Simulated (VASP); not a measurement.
Given:

```xyz
2
Lattice="0.0000 2.9998 2.9998 2.9998 0.0000 2.9998 2.9998 2.9998 0.0000" Properties=species:S:1:pos:R:3 pbc="T T T"
Hg     2.9998     5.9996     2.9998
S      1.4999     1.3999     1.4999
```

Calculation: PBE GGA, VASP's PBE PAW potentials (set 64) (plane waves; VASP). Numerical set-up: 480 eV cut-off, 10×10×10 Γ-centred mesh, first-order Methfessel-Paxton smearing of 0.10 eV, potentials Hg S.

Which forces act on the atoms, in eV/Å?

| atom | Fx | Fy | Fz |
|---|---|---|---|
| Hg1 | 0.000 | -0.229 | 0.000 |
| S2 | 0.000 | 0.229 | 0.000 |

Give the stress tensor in GPa (positive for a compressed cell).

```
0.36  0.00  1.02
0.00  0.15  0.00
1.02  0.00  0.36
```
The pressure is its mean diagonal, 0.29 GPa.

The compound is HgS in the zinc blende structure, metacinnabar; cinnabar is the stable form. This cell was strained or had an atom moved on purpose.
